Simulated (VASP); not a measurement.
# CsNi: a set of VASP runs, part 2 of 4

Several runs on CsNi, each with its own level, job or cell. The cell is generated by rule, not measured, and may not be a known phase. Left out of this account: 1 further run (self-consistent run: it ended without a result to show).

VASP 6.6.1, plane waves and PAW; the level of theory is named at each step.

So far, pressure (GPa): step 2 (rough relaxation of the start cell) -0.200.

**3. Reference run**

Level of this step: PBE, spin-polarised from a ferromagnetic start (one magnetic atom a cell); plane waves and PAW (Cs_sv, Ni); invented cell (VASP).

A single point gives energy, forces and stress at these settings.

Input file INCAR:

```
SYSTEM = CsNi
PREC = Accurate
ENCUT = 400
EDIFF = 1E-06
NELM = 100
ISMEAR = -1
SIGMA = 0.05
LREAL = .FALSE.
ALGO = Normal
GGA = PE
NBANDS = 16
ISPIN = 2
MAGMOM = 0 1
LMAXMIX = 4
LORBIT = 11
LWAVE = .FALSE.
LCHARG = .FALSE.
ISIF = 2
```

Input file POSCAR:

```
CsNi
1.0
    3.4805618528      0.0000000000      0.0000000000
   -1.7402809264      3.0142549857      0.0000000000
    0.0000000000      0.0000000000      5.7707565198
Cs Ni
1 1
Direct
    0.0000000000      0.0000000000      0.5000000000
    0.0000000000      0.0000000000      0.0000000000
```

Input file KPOINTS:

```
Automatic mesh
0
Gamma
7 7 4
0 0 0
```

Potentials, in the order of the species: Cs_sv and Ni (PBE family, release 64).

Run with:

```bash
$ mpirun -np 1 vasp_std
```

The program printed:

```text
[... set-up lines as in an earlier step ...]
 entering main loop
       N       E                     dE             d eps       ncg     rms          rms(c)
DAV:   1     0.102676336262E+03    0.10268E+03   -0.69784E+03  1552   0.902E+02
DAV:   2     0.319545881829E+01   -0.99481E+02   -0.92299E+02  1864   0.201E+02
DAV:   3    -0.370310016047E+01   -0.68986E+01   -0.68362E+01  1984   0.596E+01
DAV:   4    -0.381732341794E+01   -0.11422E+00   -0.11419E+00  1840   0.809E+00
DAV:   5    -0.381982439069E+01   -0.25010E-02   -0.25009E-02  2024   0.121E+00    0.455E+00
DAV:   6    -0.438881465600E+01   -0.56899E+00   -0.47832E+00  1552   0.259E+01    0.981E+00
DAV:   7    -0.354013437081E+01    0.84868E+00   -0.25264E+00  1816   0.174E+01    0.932E-01
DAV:   8    -0.350684479885E+01    0.33290E-01   -0.12898E-01  2000   0.220E+00    0.109E+00
DAV:   9    -0.349131408673E+01    0.15531E-01   -0.63943E-02  2016   0.261E+00    0.346E-01
DAV:  10    -0.349168144383E+01   -0.36736E-03   -0.27526E-03  2096   0.395E-01    0.201E-01
DAV:  11    -0.349156902192E+01    0.11242E-03   -0.42148E-04  2168   0.251E-01    0.113E-01
DAV:  12    -0.349171845725E+01   -0.14944E-03   -0.88617E-04  2120   0.219E-01    0.122E-01
DAV:  13    -0.349165968788E+01    0.58769E-04   -0.21743E-04  2024   0.169E-01    0.254E-02
DAV:  14    -0.349166651768E+01   -0.68298E-05   -0.19348E-05  2040   0.443E-02    0.151E-02
DAV:  15    -0.349166966778E+01   -0.31501E-05   -0.35969E-06  1832   0.168E-02    0.746E-03
DAV:  16    -0.349166922591E+01    0.44187E-06   -0.66809E-07  1304   0.895E-03
   1 F= -.34916692E+01 E0= -.34810088E+01  d E =-.213209E-01  mag=     0.5192
```

Wall time 16 s (1 MPI rank of Intel Xeon Platinum 8488C (Sapphire Rapids), shared host); peak memory 0.18 GiB.

Parts of OUTCAR (step 3):

```text
  LATTYP: Found a hexagonal cell.
 ALAT       =     3.4805618528
 C/A-ratio  =     1.6579956811

The static configuration has the point symmetry D_6h.

 Found     24 irreducible k-points:

   k-points           NKPTS =     24   k-points in BZ     NKDIM =     24   number of bands    NBANDS=     16

   dimension x,y,z NGX =    24 NGY =   24 NGZ =   40
   dimension x,y,z NGXF=    48 NGYF=   48 NGZF=   80

   ENCUT  =  400.0 eV  29.40 Ry    5.42 a.u.   5.68  5.68  9.41*2*pi/ulx,y,z

   NELECT =      19.0000    total number of electrons

 E-fermi :   3.6667

 spin component 1
 k-point     1 :       0.0000    0.0000    0.0000
  band No.  band energies     occupation
    ...
      6       2.2488      1.00000
      7       2.6839      1.00000
      8       2.6839      1.00000
      9       2.8942      1.00000
     10       2.8942      1.00000
     11       4.8048      0.00000
     12       7.6258      0.00000
     13       7.7047      0.00000
     14       7.7047      0.00000
     15      11.9041      0.00000
    ...

 k-point     2 :       0.1429   -0.0000    0.0000
  band No.  band energies     occupation
    ...
      6       2.3042      1.00000
      7       2.6461      1.00000
      8       2.7491      1.00000
      9       2.7695      1.00000
     10       2.8759      1.00000
     11       5.5813      0.00000
     12       7.0425      0.00000
     13       7.3433      0.00000
     14       8.4982      0.00000
     15      10.9182      0.00000
    ...

 k-point     3 :       0.2857    0.0000    0.0000
  band No.  band energies     occupation
    ...
      6       2.3612      1.00000
      7       2.4495      1.00000
      8       2.6985      1.00000
      9       2.8344      1.00000
     10       2.8999      1.00000
     11       4.8645      0.00000
     12       6.4083      0.00000
     13       8.3358      0.00000
     14      10.3916      0.00000
     15      10.5366      0.00000
    ...

 k-point     4 :       0.4286   -0.0000    0.0000
  band No.  band energies     occupation
    ...
      5       2.0415      1.00000
      6       2.1267      1.00000
      7       2.3401      1.00000
      8       2.8009      1.00000
      9       3.0274      1.00000
     10       3.6908      0.38198
     11       4.2401      0.00001
     12       5.6514      0.00000
     13       6.0728      0.00000
     14      10.2516      0.00000
    ...

  Total        0.0000078      0.0000078     -0.6415183     -0.0000000      0.0000000      0.0000000
  in kB        0.0002057      0.0002057    -16.9768673     -0.0000000      0.0000000      0.0000000
  external PRESSURE =      -5.6588187 kB  Pullay stress =       0.0000000 kB

  energy-cutoff  :      400.00
  volume of cell :       60.54
      direct lattice vectors                 reciprocal lattice vectors
     3.480561853  0.000000000  0.000000000     0.287309935  0.165878468  0.000000000
    -1.740280926  3.014254986  0.000000000     0.000000000  0.331756937  0.000000000
     0.000000000  0.000000000  5.770756520     0.000000000  0.000000000  0.173287505

 POSITION                                       TOTAL-FORCE (eV/Angst)
 -----------------------------------------------------------------------------------
      0.00000      0.00000      2.88538         0.000000      0.000000      0.000000
      0.00000      0.00000      0.00000         0.000000      0.000000      0.000000
 -----------------------------------------------------------------------------------
    total drift:                                0.000000     -0.000000      0.000000

  FREE ENERGIE OF THE ION-ELECTRON SYSTEM (eV)
  ---------------------------------------------------
  free  energy   TOTEN  =        -3.4916692259 eV

  energy  without entropy=       -3.4703482890  energy(sigma->0) =       -3.48100876

 total charge
# of ion       s       p       d       tot
------------------------------------------
    1        1.843   4.632   0.170   6.645
    2        0.369   0.112   8.403   8.885
--------------------------------------------------
tot          2.212   4.744   8.574  15.530

 magnetization (x)
# of ion       s       p       d       tot
------------------------------------------
    1        0.000   0.009  -0.010  -0.001
    2        0.012   0.001   0.530   0.542
--------------------------------------------------
tot          0.012   0.010   0.519   0.541

[... 1 part as in an earlier step ...]

[... 11 further parts left out ...]
```

Numbers from this step:

```yaml
scf_cycles: 16
irreducible_k_points: 24
free_energy_toten: -3.492 eV
energy_at_zero_smearing: -3.481 eV
fermi_energy: 3.667 eV
pressure: -0.5659 GPa
moment_of_the_cell_from_the_last_line_of_the_log: 0.5192 μB
```

Spin moment in the PAW sphere by atom:

| atom | spin moment in the PAW sphere (μB) |
| --- | --- |
| Cs1 | -0.001 |
| Ni2 | 0.542 |

At these settings, which differ from those of the relaxation, the cell is under a tension of 0.6 GPa.

**4. Total energy, forces and stress (PW91 + D4, through ASE), changed input**

This step: PW91 with D4, spin-polarised from a ferromagnetic start (one magnetic atom a cell); plane waves and PAW (Cs_sv_GW, Ni_sv_GW); invented cell (VASP 6.6.1).

This run is made with a changed input; what comes of it follows.

Input file run.py:

```python
import numpy as np
from ase.calculators.vasp import Vasp
from ase.io import read
from ase.dft.bandgap import bandgap

atoms = read('CsNi.cif')

calc = Vasp(
    pp='PBE',
    prec='Accurate',
    encut=510,
    ediff=1e-06,
    nelm=79,
    ismear=1,
    sigma=0.1,
    lreal=False,
    algo='Normal',
    gga='91',
    ivdw=13,
    vdw_s6=1.0,
    vdw_s8=0.77283111,
    vdw_a1=0.39581542,
    vdw_a2=4.93405761,
    nbands=20,
    ispin=2,
    lmaxmix=4,
    lorbit=11,
    lwave=False,
    lcharg=False,
    isif=2,
    pp_version='64',
    setups={'Cs': '_sv_GW', 'Ni': '_sv_GW'},
    kpts=(1, 1, 1),
    gamma=True,
    txt='vasp.out',
    magmom=[0.0, 1.0],
)
atoms.calc = calc

print("energy (eV):", round(atoms.get_potential_energy(), 6))
print("Fermi level (eV):", round(calc.get_fermi_level(), 4))
print("forces (eV/A):")
print(np.round(atoms.get_forces(), 4))
print("stress (GPa, Voigt, tension positive):", np.round(atoms.get_stress() * 160.21766, 3))
print("magnetic moment (muB):", round(atoms.get_magnetic_moment(), 3))
gap, p1, p2 = bandgap(calc, direct=False)
print("gap on the mesh (eV):", round(gap, 4))
```

Input file CsNi.cif:

```cif
data_CsNi
_cell_length_a 3.48056185
_cell_length_b 3.48056185
_cell_length_c 5.77075652
_cell_angle_alpha 90.00000000
_cell_angle_beta 90.00000000
_cell_angle_gamma 119.99999999
_space_group_name_H-M_alt 'P1'
_space_group_name_Hall 'P 1'
_space_group_IT_number 1
loop_
_space_group_symop_operation_xyz
'x,y,z'
loop_
_atom_site_label
_atom_site_type_symbol
_atom_site_symmetry_multiplicity
_atom_site_Wyckoff_symbol
_atom_site_fract_x
_atom_site_fract_y
_atom_site_fract_z
_atom_site_occupancy
Cs1 Cs 1 a 0.0000000000 0.0000000000 0.5000000000 1
Ni1 Ni 1 a 0.0000000000 0.0000000000 0.0000000000 1
```

PAW data sets: Cs_sv_GW and Ni_sv_GW (PBE family, release 64).

Run with:

```bash
$ export ASE_VASP_COMMAND="mpirun -np 1 vasp_std"
$ python run.py
```

The program printed:

```text
energy (eV): -5.602583
Fermi level (eV): 4.4
forces (eV/A):
[[-0.  0.  0.]
 [ 0.  0.  0.]]
stress (GPa, Voigt, tension positive): [-31.426 -31.426  10.577  -0.      0.     -0.   ]
magnetic moment (muB): 1.0
gap on the mesh (eV): 1.3648
```

The job ended after 35 s (1 MPI rank; peak memory 0.22 GiB).

ASE turned this into the INCAR:

```
ENCUT = 510.000000
SIGMA = 0.100000
VDW_S6 = 1.000000
VDW_S8 = 0.772831
VDW_A1 = 0.395815
VDW_A2 = 4.934058
EDIFF = 1.00e-06
ALGO = Normal
GGA = 91
PREC = Accurate
ISIF = 2
ISMEAR = 1
ISPIN = 2
LMAXMIX = 4
LORBIT = 11
NBANDS = 20
NELM = 79
IVDW = 13
MAGMOM = 1*0.0000 1*1.0000
LCHARG = .FALSE.
LWAVE = .FALSE.
LREAL = .FALSE.
```

The KPOINTS that ASE wrote:

```
KPOINTS created by Atomic Simulation Environment
0
Gamma
1 1 1
0 0 0
```

vasp.out:

```text
[banner, memory and clock lines left out]
running    1 mpi-ranks, on    1 nodes
 distrk:  each k-point on    1 cores,    1 groups
 distr:  one band on    1 cores,    1 groups

 POSCAR found type information on POSCAR CsNi
 POSCAR found :  2 types and       2 ions
|                                                                             |
|               ----> ADVICE to this user running VASP <----                  |
|                                                                             |
|     You enforced a specific xc type in the INCAR file but a different       |
|     [... a line on the potential file left out ...]
|     I HOPE YOU KNOW WHAT YOU ARE DOING!                                     |
|                                                                             |

 LDA part: xc-table for (Slater(with rela. corr.)+CA(PZ))
 , standard interpolation
 POSCAR, INCAR and KPOINTS ok, starting setup
 FFT: planning ... GRIDC
 FFT: planning ... GRID_SOFT
 FFT: planning ... GRID
 WAVECAR not read
 entering main loop
       N       E                     dE             d eps       ncg     rms          rms(c)
DAV:   1     0.285579320320E+03    0.28558E+03   -0.13701E+04   128   0.236E+03
DAV:   2     0.193465894785E+02   -0.26623E+03   -0.26258E+03   144   0.810E+02
DAV:   3    -0.604025960069E+01   -0.25387E+02   -0.25000E+02   112   0.207E+02
DAV:   4    -0.741821504187E+01   -0.13780E+01   -0.13591E+01   128   0.498E+01
DAV:   5    -0.770104463456E+01   -0.28283E+00   -0.28270E+00   140   0.223E+01    0.145E+02
DAV:   6    -0.230540184746E+02   -0.15353E+02   -0.28143E+02   112   0.540E+02    0.710E+01
DAV:   7    -0.594537221223E+01    0.17109E+02   -0.20099E+02   128   0.390E+02    0.326E+01
DAV:   8    -0.580847084981E+01    0.13690E+00   -0.13062E+01   120   0.127E+02    0.254E+01
DAV:   9    -0.556919102945E+01    0.23928E+00   -0.28256E-01   144   0.193E+01    0.210E+01
DAV:  10    -0.561911356435E+01   -0.49923E-01   -0.15916E+00   112   0.799E+00    0.161E+01
DAV:  11    -0.557104334168E+01    0.48070E-01   -0.39329E-02   136   0.910E+00    0.167E+01
DAV:  12    -0.581039286641E+01   -0.23935E+00   -0.19245E-01   112   0.220E+01    0.180E+01
DAV:  13    -0.565463281070E+01    0.15576E+00   -0.62721E+00   120   0.615E+01    0.104E+01
DAV:  14    -0.532678547132E+01    0.32785E+00   -0.17288E+00   112   0.449E+01    0.481E+00
DAV:  15    -0.573516476349E+01   -0.40838E+00   -0.58650E+00   128   0.473E+01    0.104E+01
DAV:  16    -0.552670338918E+01    0.20846E+00   -0.75572E-02   128   0.106E+01    0.882E+00
DAV:  17    -0.528418364715E+01    0.24252E+00   -0.42665E-01   104   0.311E+01    0.316E+00
DAV:  18    -0.530868573048E+01   -0.24502E-01   -0.87266E-02   144   0.727E+00    0.232E+00
DAV:  19    -0.530677667701E+01    0.19091E-02   -0.18491E-01   100   0.564E+00    0.213E+00
DAV:  20    -0.530626716609E+01    0.50951E-03   -0.14535E-01   128   0.527E+00    0.193E+00
DAV:  21    -0.530587354878E+01    0.39362E-03   -0.12360E-01   104   0.474E+00    0.174E+00
DAV:  22    -0.530213077733E+01    0.37428E-02   -0.31003E-03   120   0.281E+00    0.321E-01
DAV:  23    -0.530337133387E+01   -0.12406E-02   -0.22621E-04   100   0.419E-01    0.363E-02
DAV:  24    -0.530340155322E+01   -0.30219E-04   -0.34039E-05   152   0.254E-01    0.165E-01
DAV:  25    -0.530335099554E+01    0.50558E-04   -0.17940E-05    96   0.193E-01    0.285E-02
DAV:  26    -0.530337032639E+01   -0.19331E-04   -0.17242E-06    88   0.304E-02    0.166E-02
DAV:  27    -0.530337287265E+01   -0.25463E-05   -0.26879E-07    60   0.253E-02    0.297E-02
DAV:  28    -0.530337185294E+01    0.10197E-05   -0.13316E-07    64   0.258E-02    0.145E-02
DAV:  29    -0.530337251712E+01   -0.66417E-06   -0.27342E-07    60   0.257E-02
   1 F= -.56163029E+01 E0= -.56025827E+01  d E =-.411606E-01  mag=     1.0000
```

OUTCAR, selected parts (step 4):

```text
  LATTYP: Found a hexagonal cell.
 ALAT       =     3.4805618500
 C/A-ratio  =     1.6579956825

The static configuration has the point symmetry D_6h.

 Found      1 irreducible k-points:

   k-points           NKPTS =      1   k-points in BZ     NKDIM =      1   number of bands    NBANDS=     20

   dimension x,y,z NGX =    28 NGY =   28 NGZ =   48
   dimension x,y,z NGXF=    56 NGYF=   56 NGZF=   96

   ENCUT  =  510.0 eV  37.48 Ry    6.12 a.u.   6.41  6.41 10.63*2*pi/ulx,y,z

   NELECT =      27.0000    total number of electrons

 E-fermi :   4.4000

 spin component 1
 k-point     1 :       0.0000    0.0000    0.0000
  band No.  band energies     occupation
    ...
     11       3.3757      1.00000
     12       3.3757      1.00000
     13       3.4110      1.00000
     14       3.4110      1.00000
     15       5.7362     -0.00000
     16       8.5125      0.00000
     17       8.5125      0.00000
     18       8.5596      0.00000
     19      11.1743      0.00000
     20      12.6796      0.00000
    ...

 spin component 2
 k-point     1 :       0.0000    0.0000    0.0000
  band No.  band energies     occupation
    ...
     10       3.6077      1.00000
     11       4.3661      0.76903
     12       4.3661      0.76902
     13       4.3714      0.73098
     14       4.3714      0.73097
     15       5.7587     -0.00000
     16       8.5013      0.00000
     17       8.5013      0.00000
     18       8.5815      0.00000
     19      11.1362      0.00000
    ...

  DFT-D4 for vdW energy calculation

  Edisp (eV):   -0.31293

  Total      11.87517    11.87517    -3.99693     0.00000     0.00000    -0.00000
  in kB     314.25944   314.25944  -105.77302     0.00000     0.00000    -0.00000
  external pressure =      174.25 kB  Pullay stress =        0.00 kB

  energy-cutoff  :      510.00
  volume of cell :       60.54
      direct lattice vectors                 reciprocal lattice vectors
     3.480561850  0.000000000  0.000000000     0.287309935  0.165878468  0.000000000
    -1.740280924  3.014254982  0.000000000     0.000000000  0.331756937  0.000000000
     0.000000000  0.000000000  5.770756520     0.000000000  0.000000000  0.173287505

 POSITION                                       TOTAL-FORCE (eV/Angst)
 -----------------------------------------------------------------------------------
      0.00000      0.00000      2.88538        -0.000000      0.000000      0.000000
      0.00000      0.00000      0.00000         0.000000      0.000000      0.000000
 -----------------------------------------------------------------------------------
    total drift:                               -0.000000     -0.000000     -0.000000

  FREE ENERGIE OF THE ION-ELECTRON SYSTEM (eV)
  ---------------------------------------------------
  free  energy   TOTEN  =        -5.6163029010 eV

  energy  without entropy=       -5.5751422967  energy(sigma->0) =       -5.60258270

 total charge
# of ion       s       p       d       f       tot
--------------------------------------------------
    1        2.141   5.556   0.239   0.004   7.941
    2        2.296   6.018   7.867   0.000  16.182
--------------------------------------------------
tot          4.437  11.574   8.107   0.004  24.123

 magnetization (x)
# of ion       s       p       d       f       tot
--------------------------------------------------
    1       -0.004   0.000  -0.026   0.000  -0.030
    2        0.006   0.000   0.987  -0.000   0.993
--------------------------------------------------
tot          0.002   0.000   0.961   0.000   0.963

[... 2 parts as in an earlier step ...]

[... 2 further parts left out ...]
```

Convergence was reached, but on settings outside the sound range, so the numbers are no properties of the crystal.

The fault in the input: one k point for a small cell (k-mesh = [1, 1, 1]). A small cell needs a mesh; Γ alone serves large cells only.

(Continued in part 3 of 4.)

[Lines on the potential files, build, host, timing and source positions are cut from VASP's logs without a mark.]

[Logs are printed without paths, hosts, clocks, repeated set-up lines and the standing remarks that a program may print on its own settings, such as how far it seeks lower states.]

[Hosts, paths, dates, database ids (printed as entryN), source tags and the programs' standing remarks are cut or masked in the printed files.]

[A measured line is paired with the nearest computed mode of its activity, which favours agreement.]

[In band tables of VASP the shares of atoms and orbitals are scaled to a sum of 1 inside the atoms' spheres.]
